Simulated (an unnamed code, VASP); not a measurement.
## Cross-check of CaSnO3 between VASP and the unnamed code

Wanted: the spread between two codes on one cell, functional and k mesh. The cell is generated by rule, not measured, and may not be a known phase. The structure shown is the end of the unnamed-code relaxation below.

Main program and level: unnamed code; plane waves, with VASP 6.6.1 beside it; PBE.

The structure was built from a prototype and need not be the compound's stable phase.

### 1. The starting structure

Symmetry: Pm-3m, No. 221, cubic system. The conventional cell has a = 4.061 Å, b = 4.061 Å, c = 4.061 Å, α = 90.00°, β = 90.00°, γ = 90.00°. O has 2 Sn at 2.03 Å and 4 Ca at 2.87 Å nearest. Nearest to Ca lie 12 O at 2.87 Å. Nearest to Sn lie 6 O at 2.03 Å. Farther neighbours and most contacts between anions are not listed. That group holds within 0.01 Å; judged at 0.001 Å it is P4/mmm (No. 123).

### 2. The unnamed code: relaxation, PBE

The unnamed code runs on its default PAW (the set named soft_2) files.

This run makes the geometry at which the two programs are then compared.

Contents of input.yaml:

```yaml
crystal:
  lattice:
    - [4.06, 0.0, 0.0]
    - [0.0, 4.06, 0.0]
    - [0.0, 0.0, 4.06]
  atoms:
    - { symbol: O, position: [0.5, 0.5, 0.0] }
    - { symbol: Ca, position: [0.0, 0.0, 0.0] }
    - { symbol: O, position: [0.5, 0.0, 0.5] }
    - { symbol: O, position: [0.0, 0.5, 0.5] }
    - { symbol: Sn, position: [0.5, 0.5, 0.5] }
kpoints:
  mp_grid: { grid: [6, 6, 6] }
scf:
  occupations: { method: fixed }
  max_iter: 120
hamiltonian:
  xc: pbe
output: {}
relax:
  f_tol: 0.01
  max_steps: 40
  cell: { fix: [a, b, angles] }
```

Run with:

```bash
dft run input.yaml --threads 8 --pin off --max-ram 20480MiB --backend cpu --events-out ev --progress --plain --runs-dir out
```

Numbers of over 12 decimals in the logs are rounded to 6 here.

What it wrote:

```text
Warning: crystal.symmetry: narrowed to the stabiliser of the fixed cell quantities (relax.cell.fix) — unitary ops 48 → 16. The narrowing is safe, since a smaller group never makes results wrong: the run goes on under it, on as many k-points as the starting group would need, or more. Excluded: 32 operations that would move a fixed cell quantity at a test strain (relax.cell.fix fixes a, b, alpha, beta, gamma). The cell can leave their symmetry as it relaxes.
Engine: dft, x86_64-unknown-linux-gnu
Pseudopotentials: kind: paw
Pseudopotential: O, paw, valence charge 6, recommended cutoff 420 eV (normal), O.paw
Pseudopotential: Ca, paw, valence charge 10, recommended cutoff 420 eV (normal), Ca.paw
Pseudopotential: Sn, paw, valence charge 14, recommended cutoff 420 eV (normal), Sn.paw
Functional definition: PBE
  parameter kappa = 0.804
  parameter beta = 0.066725
  exchange = pbe_x(kappa = kappa, mu = beta*pi^2/3)
  correlation = pbe_c(beta = beta)
Crystal: 5 atoms, lattice volume = 66.923 Å³
Basis set: ecut = 420 eV, 1357 PW (Γ), exchange–correlation on 60×60×60 points (8 copies of the dense FFT grid, shifted against one another)
Bands: 26, of which v1, the nominal top of the filled ones, is band 21 counted from 1 (20 counted from 0)
Symmetry: 16 space group operations
k-points: 40 of 216
Non-local potential: O, projectors of the file, l = 0: 2, l = 1: 2, l = 2: 1
Non-local potential: Ca, projectors of the file, l = 0: 3, l = 1: 2, l = 2: 2
Non-local potential: Sn, projectors of the file, l = 0: 2, l = 1: 2, l = 2: 2, l = 3: 2
PAW form: soft (Blöchl's): semilocal exchange-correlation on the pseudo side does not see the compensation charge
PAW one-centre angular grid: O, 110 points (default); XC on 64 Gauss nodes
PAW one-centre angular grid: Ca, 110 points (default); XC on 64 Gauss nodes
PAW one-centre angular grid: Sn, 590 points (default); XC on 64 Gauss nodes
Initial density: superposition of atomic densities (neutral atoms: chi_scale 0, normalization atom), corrected by the library's trained network
Initial wavefunctions: pseudopotential atomic-orbital guess
Functional: x = pbe(κ = 0.804, μ = 0.219515), c = pbe(β = 0.066725)
SCF iter   1: F=—  HF=-9546.181630 eV  |F-HF|=—  |Δ(HF+E_count)|=         —  Δρ=1.36e-3  dr2=1.09e-3  ethr=1.77e-3  ⟨swp⟩=5.2  Hψ=4259  notcnv=0  defer=67
preconditioner: auto → Resta (q_TF=auto, 2.524 Å⁻¹)  ε∞=3.7  [insulator: Δε(μ)=1.423 eV  Ē_g=17.355 eV  n_scr=18 (ndim 8)  ℏωp=28.7 eV  f_vac=0.004  ε∞_Penn≈3.7]
SCF iter   2: F=—  HF=-9546.181892 eV  |F-HF|=—  |Δ(HF+E_count)|=   2.62e-4  Δρ=5.60e-4  dr2=1.36e-4  ethr=2.59e-6  ⟨swp⟩=2.8  Hψ=2390  notcnv=0  defer=113
SCF iter   3: F=—  HF=-9546.182022 eV  |F-HF|=—  |Δ(HF+E_count)|=   1.30e-4  Δρ=2.85e-4  dr2=4.87e-5  ethr=3.23e-7  ⟨swp⟩=2.6  Hψ=1716  notcnv=0  defer=65
automatic band count: iteration 3 solves 25 bands in place of 26: the levels show a gap, and the empty bands left out lie too high to hold charge; the band table lists the bands solved (type scf.n_extra_bands for more)
SCF iter   4: F=—  HF=-9546.182157 eV  |F-HF|=—  |Δ(HF+E_count)|=   1.34e-4  Δρ=5.92e-5  dr2=1.90e-6  ethr=1.16e-7  ⟨swp⟩=2.4  Hψ=1747  notcnv=0  defer=64
SCF iter   5: F=—  HF=-9546.182157 eV  |F-HF|=—  |Δ(HF+E_count)|=   2.08e-8  Δρ=3.84e-5  dr2=7.89e-7  ethr=4.51e-9  ⟨swp⟩=2.1  Hψ=1471  notcnv=0  defer=64
SCF iter   6: F=-9546.182157 eV  HF=-9546.182157 eV  |F-HF|=4.13e-8  |Δ(HF+E_count)|=   8.04e-8  Δρ=1.02e-5  dr2=3.68e-8  ethr=2.38e-10  ⟨swp⟩=4.0  Hψ=4018  notcnv=0
SCF 1 converged in 6 iterations: F = -9546.182157 eV  dr2 = 3.68e-8
  greatest PAW one-centre occupation: 0.996 electrons in one spin orbital (limit 2), on the Sn atom at site 4 (counted from 0), in its partial waves of l = 2
relax step   1: F+E_penalty+E_count = -9546.18215669 eV  Δ(F+E_penalty+E_count) = +0.000e0 eV  max|allowed force component| = 1.274e-29 eV/Å  Δτ_max = 0.0000 Å  P = +0.251 GPa  Ω = 66.923 Å³  fix = [a, b, alpha, beta, gamma]  reactions: a +0.251, b +0.251 GPa  (6 SCF iters, dr2 threshold 1.00e-7 eV, accepted)
[...]
relax step   2: F+E_penalty+E_count = -9546.18203672 eV  Δ(F+E_penalty+E_count) = +1.200e-4 eV  max|allowed force component| = 8.772e-29 eV/Å  Δτ_max = 0.0000 Å  P = +0.156 GPa  Ω = 66.964 Å³  energy of the carried Pulay correction = -1.598e-4 eV  fix = [a, b, alpha, beta, gamma]  reactions: a +0.202, b +0.202 GPa  (4 SCF iters, dr2 threshold 1.57e-7 eV, accepted)
[...]
relax step   3: F+E_penalty+E_count = -9546.18198420 eV  Δ(F+E_penalty+E_count) = +5.252e-5 eV  max|allowed force component| = 1.278e-29 eV/Å  Δτ_max = 0.0000 Å  P = +0.123 GPa  Ω = 66.978 Å³  energy of the carried Pulay correction = -2.152e-4 eV  fix = [a, b, alpha, beta, gamma]  reactions: a +0.185, b +0.185 GPa  (5 SCF iters, dr2 threshold 1.04e-8 eV, accepted)
[...]
relax step   4: F+E_penalty+E_count = -9546.18235390 eV  Δ(F+E_penalty+E_count) = -3.697e-4 eV  max|allowed force component| = 1.806e-29 eV/Å  Δτ_max = 0.0000 Å  P = +0.128 GPa  Ω = 66.978 Å³  fix = [a, b, alpha, beta, gamma]  reactions: a +0.187, b +0.187 GPa  stress off target by 9.80e-3 GPa on what of the cell is left free  SCF on the basis re-selected at this cell (its energy is not comparable with the rows above)  (5 SCF iters)
basis re-selected at this cell: Δ(F+E_penalty+E_count) = -3.697e-4 eV, ΔP = +0.005 GPa vs the last step (what re-selecting the basis moved, of the pressure what is left beyond the Pulay correction that the steps carried, after the strain that the cell walked since its last selection, with what the two solves' SCF thresholds leave and, on support functions, any second-order correction that the steps lacked; it is no m [...]
SCF converged after 5 iterations
Free energy (F): -9546.182354 eV
Harris-Foulkes:  -9546.182354 eV  (|F-HF|=1.64e-11)
Internal energy: -9546.182354 eV  (E = F + TS)
E sigma→0 (E₀):  -9546.182354 eV
Fermi energy:    8.559583 eV
--- Per-component energies (eV) ---
  E_band       = -186.892344
  E_kinetic    = 993.138437
  E_local      = -2508.365288  (includes V_loc(G=0)·N_el)
  E_nonlocal   = 178.320419
  E_hartree    = 1122.385232
  E_xc         = -739.164154
  E_vxc        = -548.251329  (∫ρ·V_xc dr)
  E_paw        = -5481.658046  (= ΣΔE_a)
  E_vpaw       = -546.512442  (= ΣTr[D̂ρ^β])
  E_aug_tail   = 0.007318  (compensation charges beyond the density's cutoff)
  E_ewald      = -3110.846271
  E_smearing   = -0.000000  (= −TS)
  E_closure    = 0.000000  (closes the sum)
  Σ components = -9546.182354   (vs F -9546.182354, Δ=0.00e0)
--- Forces (eV/Å), atoms counted from 1 ---
  atom   1  O      0.00000000     0.00000000     0.00000000
  atom   2  Ca    -0.00000000     0.00000000     0.00000000
  atom   3  O     -0.00000000     0.00000000     0.00000000
  atom   4  O      0.00000000     0.00000000     0.00000000
  atom   5  Sn     0.00000000     0.00000000     0.00000000
  max |Σ_I F_I| component: 3.59e-29 eV/Å
--- Stress (GPa, compression-positive) ---
        0.187479       0.000000       0.000000
        0.000000       0.187479       0.000000
        0.000000       0.000000       0.009801
  P = ⅓ Tr σ = 0.1283 GPa (1.283 kbar)
--- Relaxed structure (3 steps of the walk, 3 accepted, 1 SCFs on fresh bases) ---
  F+E_penalty+E_count = -9546.18235390 eV   max|allowed force component| = 1.806e-29 eV/Å   (the final SCF, on the basis selected at the relaxed cell)
  cell:  # Å, volume = 66.9781 Å³
    - [4.06, 0.0, 0.0]
    - [0.0, 4.06, 0.0]
    - [0.0, 0.0, 4.063316]
  atoms:
    - { symbol: O, position: [0.5, 0.5, 0.0] }
    - { symbol: Ca, position: [0, 0, 0.0] }
    - { symbol: O, position: [0.5, 0, 0.500000] }
    - { symbol: O, position: [0, 0.5, 0.500000] }
    - { symbol: Sn, position: [0.5, 0.5, 0.500000] }
```

Run time: 2.8 s. Hardware: 8 threads of Intel Xeon 6975P-C (Granite Rapids), shared host; peak memory 0.64 GiB.

### 3. VASP: single point, PBE

The same cell, functional and mesh now go to VASP, with its own data sets.

Lines of VASP's logs that name or quote its potential files are left out.

Contents of INCAR:

```
SYSTEM = CaSnO3
PREC = Accurate
ENCUT = 520
EDIFF = 1E-6
ISMEAR = 0
SIGMA = 0.01
LREAL = .False.
LASPH = .True.
NELM = 80
ALGO = Normal
ISIF = 2
LWAVE = .False.
LCHARG = .False.
GGA = PE
NBANDS = 29
```

Contents of POSCAR:

```
CaSnO3
1.0
    4.0600000000      0.0000000000      0.0000000000
    0.0000000000      4.0600000000      0.0000000000
    0.0000000000      0.0000000000      4.0633157392
O Ca Sn
3 1 1
Direct
    0.5000000000      0.5000000000      0.0000000000
    0.5000000000      0.0000000000      0.5000000000
    0.0000000000      0.5000000000      0.5000000000
    0.0000000000      0.0000000000      0.0000000000
    0.5000000000      0.5000000000      0.5000000000
```

Contents of KPOINTS:

```
Automatic mesh
0
Gamma
  6 6 6
  0 0 0
```

Potentials, in the order of the species: O, Ca_sv and Sn_d (PBE family, release 64).

Run with:

```bash
mpirun -np 1 vasp_std > vasp.out
```

What it wrote:

```text
[banner, memory and clock lines left out]
POSCAR found type information on POSCAR O CaSn
 POSCAR found :  3 types and       5 ions
 LDA part: xc-table for (Slater+PW92), standard interpolation
 POSCAR, INCAR and KPOINTS ok, starting setup
 FFT: planning ... GRIDC
 FFT: planning ... GRID_SOFT
 FFT: planning ... GRID
 WAVECAR not read
 entering main loop
N       E                     dE             d eps       ncg     rms          rms(c)
DAV:   1     0.486290138805E+03    0.48629E+03   -0.21533E+04  2419   0.194E+03
DAV:   2     0.285663783837E+02   -0.45772E+03   -0.43490E+03  2565   0.533E+02
DAV:   3    -0.326579152454E+02   -0.61224E+02   -0.60262E+02  2662   0.167E+02
DAV:   4    -0.355812707547E+02   -0.29234E+01   -0.29083E+01  3411   0.378E+01
DAV:   5    -0.356754747974E+02   -0.94204E-01   -0.94088E-01  3356   0.573E+00    0.143E+01
DAV:   6    -0.308808998551E+02    0.47946E+01   -0.20588E+01  3450   0.543E+01    0.548E+00
DAV:   7    -0.309807514235E+02   -0.99852E-01   -0.19010E+00  2659   0.740E+00    0.307E+00
DAV:   8    -0.309670230771E+02    0.13728E-01   -0.36697E-01  3051   0.478E+00    0.906E-01
DAV:   9    -0.309470389523E+02    0.19984E-01   -0.13289E-01  3668   0.346E+00    0.230E-01
DAV:  10    -0.309473005481E+02   -0.26160E-03   -0.93641E-03  3326   0.881E-01    0.637E-02
DAV:  11    -0.309474007086E+02   -0.10016E-03   -0.69948E-04  3381   0.254E-01    0.145E-02
DAV:  12    -0.309474045534E+02   -0.38449E-05   -0.50153E-05  3079   0.482E-02    0.167E-02
DAV:  13    -0.309474018271E+02    0.27263E-05   -0.12421E-05  2979   0.403E-02    0.359E-03
DAV:  14    -0.309474014362E+02    0.39090E-06   -0.95544E-07  1875   0.816E-03
   1 F= -.30947401E+02 E0= -.30947401E+02  d E =-.239817E-16
```

From OUTCAR (step 3):

```text
 ion  position               nearest neighbor table
   1  0.500  0.500  0.000-   5 2.03   5 2.03
   2  0.500  0.000  0.500-   5 2.03   5 2.03
   3  0.000  0.500  0.500-   5 2.03   5 2.03
   4  0.000  0.000  0.000-
   5  0.500  0.500  0.500-   2 2.03   3 2.03   2 2.03   3 2.03   1 2.03   1 2.03

----------------------------------------------------------------------------------------

  volume of cell :      66.9781

  direct lattice vectors                    reciprocal lattice vectors
     4.060000000  0.000000000  0.000000000     0.246305419  0.000000000  0.000000000
     0.000000000  4.060000000  0.000000000     0.000000000  0.246305419  0.000000000
     0.000000000  0.000000000  4.063315739     0.000000000  0.000000000  0.246104429

 Following reciprocal coordinates:
            Coordinates               Weight
  0.000000  0.000000  0.000000      1.000000
  0.166667  0.000000  0.000000      4.000000
  0.333333  0.000000  0.000000      4.000000
  0.500000  0.000000  0.000000      2.000000
  0.166667  0.166667  0.000000      4.000000
  0.333333  0.166667  0.000000      8.000000
  0.500000  0.166667  0.000000      4.000000
  0.333333  0.333333  0.000000      4.000000
  0.500000  0.333333  0.000000      4.000000
  0.500000  0.500000  0.000000      1.000000
  0.000000  0.000000  0.166667      2.000000
  0.166667  0.000000  0.166667      8.000000
  0.333333  0.000000  0.166667      8.000000
  0.500000  0.000000  0.166667      4.000000
  0.166667  0.166667  0.166667      8.000000
  0.333333  0.166667  0.166667     16.000000
  0.500000  0.166667  0.166667      8.000000
  0.333333  0.333333  0.166667      8.000000
  0.500000  0.333333  0.166667      8.000000
  0.500000  0.500000  0.166667      2.000000
  0.000000  0.000000  0.333333      2.000000
[...]
26      10.7784      0.00000
     27      10.9712      0.00000
     28      12.7017      0.00000
     29      13.7692      0.00000

 k-point    18 :       0.3333    0.3333    0.1667
  band No.  band energies     occupation
      1     -35.2190      2.00000
      2     -16.2422      2.00000
      3     -16.2286      2.00000
      4     -16.1792      2.00000
      5     -15.8825      2.00000
      6     -15.6440      2.00000
      7     -15.1627      2.00000
      8     -15.1514      2.00000
      9     -15.1497      2.00000
     10     -12.7066      2.00000
     11     -11.6518      2.00000
     12     -11.1468      2.00000
     13      -2.6907      2.00000
     14       1.0510      2.00000
     15       1.5516      2.00000
     16       1.9758      2.00000
     17       2.2707      2.00000
     18       2.8143      2.00000
     19       3.6244      2.00000
     20       3.7921      2.00000
     21       4.1705      2.00000
     22       9.8886      0.00000
     23      10.1819      0.00000
     24      10.3345      0.00000
     25      10.7464      0.00000
     26      10.8788      0.00000
     27      10.9432      0.00000
     28      12.6735      0.00000
     29      14.2121      0.00000

 k-point    19 :       0.5000    0.3333    0.1667
  band No.  band energies     occupation
      1     -35.2182      2.00000
      2     -16.2572      2.00000
      3     -16.2194      2.00000
      4     -16.1744      2.00000
      5     -15.8728      2.00000
      6     -15.5398      2.00000
      7     -15.1680      2.00000
      8     -15.1539      2.00000
      9     -15.1517      2.00000
     10     -12.3152      2.00000
     11     -12.1526      2.00000
     12     -11.2586      2.00000
     13      -2.9001      2.00000
     14       1.2080      2.00000
     15       1.4152      2.00000
     16       2.1280      2.00000
     17       2.1494      2.00000
     18       3.2214      2.00000
     19       3.5021      2.00000
     20       3.7698      2.00000
     21       4.2684      2.00000
     22      10.1361      0.00000
     23      10.3444      0.00000
     24      10.5748      0.00000
     25      10.5752      0.00000
     26      11.0381      0.00000
     27      11.5925      0.00000
     28      12.8376      0.00000
     29      13.7091      0.00000

 k-point    20 :       0.5000    0.5000    0.1667
  band No.  band energies     occupation
      1     -35.2175      2.00000
      2     -16.2377      2.00000
      3     -16.2377      2.00000
      4     -16.1707      2.00000
      5     -15.8497      2.00000
      6     -15.4404      2.00000
      7     -15.1723      2.00000
      8     -15.1560      2.00000
      9     -15.1560      2.00000
     10     -12.1359      2.00000
     11     -12.1359      2.00000
     12     -11.6827      2.00000
     13      -3.1430      2.00000
     14       1.3000      2.00000
     15       1.3957      2.00000
     16       2.1377      2.00000
     17       2.1377      2.00000
     18       3.5128      2.00000
     19       3.5128      2.00000
     20       3.8486      2.00000
     21       4.4853      2.00000
     22      10.0280      0.00000
     23      10.5297      0.00000
     24      10.5297      0.00000
     25      10.5966      0.00000
     26      11.1549      0.00000
     27      12.6011      0.00000
     28      12.9810      0.00000
     29      13.2890      0.00000

 [... further k-points ...]

------------------------ aborting loop because EDIFF is reached ----------------------------------------

  FORCE on cell =-STRESS in cart. coord.  units (eV):
  Direction    XX          YY          ZZ          XY          YZ          ZX
  --------------------------------------------------------------------------------------
  augment   232.20475   232.20475   232.22456    -0.00000     0.00000     0.00000
  -------------------------------------------------------------------------------------
  Total        0.2556213      0.2556213      0.1813392      0.0000000     -0.0000000      0.0000000
  in kB        6.1146977      6.1146977      4.3378006      0.0000000     -0.0000000      0.0000000
  external PRESSURE =       5.5223987 kB  Pullay stress =       0.0000000 kB

 VOLUME and BASIS-vectors are now :
 -----------------------------------------------------------------------------
  energy-cutoff  :      520.00
  volume of cell :       66.98
      direct lattice vectors                 reciprocal lattice vectors
     4.060000000  0.000000000  0.000000000     0.246305419  0.000000000  0.000000000
     0.000000000  4.060000000  0.000000000     0.000000000  0.246305419  0.000000000
     0.000000000  0.000000000  4.063315739     0.000000000  0.000000000  0.246104429

 POSITION                                       TOTAL-FORCE (eV/Angst)
 -----------------------------------------------------------------------------------
      2.03000      2.03000      0.00000         0.000000      0.000000      0.000000
      2.03000      0.00000      2.03166         0.000000      0.000000      0.000000
      0.00000      2.03000      2.03166         0.000000      0.000000      0.000000
      0.00000      0.00000      0.00000         0.000000      0.000000      0.000000
      2.03000      2.03000      2.03166         0.000000      0.000000      0.000000
 -----------------------------------------------------------------------------------
    total drift:                                0.000000      0.000000     -0.000000

  FREE ENERGIE OF THE ION-ELECTRON SYSTEM (eV)
  ---------------------------------------------------
  free  energy   TOTEN  =       -30.9474014362 eV

  energy  without entropy=      -30.9474014362  energy(sigma->0) =      -30.94740144

[... 4 further parts left out ...]
```

The run ends at a pressure of 0.55 GPa.

### 4. Comparison

Known differences besides the potentials themselves: fixed occupations in the unnamed code, narrow Gaussian smearing in VASP; the cutoff is 420 eV in the unnamed code and 520 eV in VASP; the unnamed code's pressure holds a Pulay correction, VASP's none. Total energies have different zeros and are not compared.

The two programs side by side:

```csv
quantity,unnamed code,VASP,difference
pressure (GPa),0.13,0.55,-0.42
gap on the k mesh (eV),1.414,1.400,+0.013
```

A gap on the mesh is an upper bound, since the band edges may lie between its points.

### 5. Summary of results

| Quantity | Value |
| --- | --- |
| difference in gap on the k mesh (single point, PBE) | 0.013 eV |

The difference in gap on the k mesh is 0.013 eV (single point, PBE), within the 0.08 eV picked in this series as the mark of a large difference. 1 further pair of this series is not shown here. Such differences can come from data sets, numerical settings and the points named under the comparisons, not from the functional's error against experiment.

[Lines on the potential files, build, host, timing and source positions are cut from VASP's logs without a mark.]

[Logs are printed without paths, hosts, clocks, repeated set-up lines and the standing remarks that a program may print on its own settings, such as how far it seeks lower states.]

[Hosts, paths, dates, database ids (printed as entryN), source tags and the programs' standing remarks are cut or masked in the printed files.]

[VASP runs that did not converge can be left out without a line of their own.]
